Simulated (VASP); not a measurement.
Method: PBE GGA, VASP's PBE PAW potentials (set 64) (plane waves; VASP).

VASP ran on this input.

**INCAR**
```
ALGO = Normal
AMIX = 0.1
BMIX = 1.0
EDIFF = 1E-6
ENCUT = 520
GGA = PE
IMIX = 4
ISIF = 2
ISMEAR = 1
LASPH = .True.
LCHARG = .False.
LMAXMIX = 4
LREAL = .False.
LWAVE = .False.
NELM = 100
PREC = Accurate
SIGMA = 0.1
SYSTEM = BRh
```

**KPOINTS**
```
K-points
0
Gamma
  9 9 7
```

File POSCAR:
```
BRh
1.0
  3.3770700000   0.0000000000   0.0000000000
 -1.6885350000   2.9246280000   0.0000000000
  0.0000000000   0.0000000000   4.0956800000
B Rh
2 2
Cartesian
  0.0000000000   0.0000000000   0.0000000000
  0.0000000000   0.0000000000   2.0478400000
  1.6885366885   0.9748750251   3.0717600000
 -0.0000016885   1.9497529749   1.0239200000
```

POTCAR, in this order: B Rh_pv (PBE.64 set). Program: vasp_std.

Output of the run:

OSZICAR:
```
       N       E                     dE             d eps       ncg     rms          rms(c)
DAV:   1     0.371698901579E+03    0.37170E+03   -0.22507E+04  2112   0.181E+03
DAV:   2    -0.197133991925E+02   -0.39141E+03   -0.38275E+03  2322   0.517E+02
DAV:   3    -0.320581668787E+02   -0.12345E+02   -0.12155E+02  2426   0.942E+01
DAV:   4    -0.322188261172E+02   -0.16066E+00   -0.16038E+00  2380   0.107E+01
DAV:   5    -0.322212133424E+02   -0.23872E-02   -0.23871E-02  2552   0.121E+00    0.246E+01
DAV:   6    -0.304529393448E+02    0.17683E+01   -0.18374E+00  2420   0.112E+01    0.174E+01
DAV:   7    -0.295275073187E+02    0.92543E+00   -0.46489E+00  2382   0.177E+01    0.778E+00
DAV:   8    -0.295716467240E+02   -0.44139E-01   -0.15477E-01  2220   0.317E+00    0.108E+01
DAV:   9    -0.294889303147E+02    0.82716E-01   -0.17841E-01  2222   0.463E+00    0.212E+00
DAV:  10    -0.294893275811E+02   -0.39727E-03   -0.52151E-03  2606   0.659E-01    0.136E+00
DAV:  11    -0.294886996848E+02    0.62790E-03   -0.24456E-04  2316   0.147E-01    0.123E+00
DAV:  12    -0.294866239547E+02    0.20757E-02   -0.41518E-03  2178   0.451E-01    0.287E-01
DAV:  13    -0.294866221284E+02    0.18263E-05   -0.81115E-05  2448   0.703E-02    0.265E-01
DAV:  14    -0.294865534144E+02    0.68714E-04   -0.16843E-04  2280   0.121E-01    0.621E-02
DAV:  15    -0.294865517713E+02    0.16432E-05   -0.10030E-05  2424   0.285E-02    0.276E-02
DAV:  16    -0.294865505693E+02    0.12020E-05   -0.28113E-06  2148   0.130E-02    0.843E-03
DAV:  17    -0.294865502991E+02    0.27015E-06   -0.11675E-06  1242   0.970E-03
   1 F= -.29486550E+02 E0= -.29486487E+02  d E =-.190656E-03
```

OUTCAR:
```
------------------------ aborting loop because EDIFF is reached ----------------------------------------
  FORCE on cell =-STRESS in cart. coord.  units (eV):
  Direction    XX          YY          ZZ          XY          YZ          ZX
  --------------------------------------------------------------------------------------
  Total        0.8091437      0.8091435      0.9966928      0.0000000     -0.0000000      0.0000000
  in kB       32.0478954     32.0478864     39.4761874      0.0000000     -0.0000000      0.0000000
  external PRESSURE =      34.5239897 kB  Pullay stress =       0.0000000 kB
  volume of cell :       40.45
      direct lattice vectors                 reciprocal lattice vectors
     3.377070000  0.000000000  0.000000000     0.296114679  0.170961914  0.000000000
    -1.688535000  2.924628000  0.000000000     0.000000000  0.341923828  0.000000000
     0.000000000  0.000000000  4.095680000     0.000000000  0.000000000  0.244159700
 POSITION                                       TOTAL-FORCE (eV/Angst)
 -----------------------------------------------------------------------------------
      0.00000      0.00000      0.00000         0.000000      0.000000      0.000000
      0.00000      0.00000      2.04784         0.000000      0.000000      0.000000
      1.68854      0.97488      3.07176        -0.000000      0.000000     -0.000000
     -0.00000      1.94975      1.02392         0.000000      0.000000     -0.000000
 -----------------------------------------------------------------------------------
    total drift:                               -0.000000      0.000000      0.000000
  FREE ENERGIE OF THE ION-ELECTRON SYSTEM (eV)
  ---------------------------------------------------
  free  energy   TOTEN  =       -29.4865502991 eV

  energy  without entropy=      -29.4863596427  energy(sigma->0) =      -29.48648675
```
(Selected blocks of OUTCAR.)

The structure comes from a computed database's BRh entry (P6_3/mmc); how it stands against other phases isn't given here. The cell was not relaxed at this level. The run is one of a series of settings (AMIX = 0.1, BMIX = 1.0, IMIX = 4 against the base run), some of them coarse on purpose.
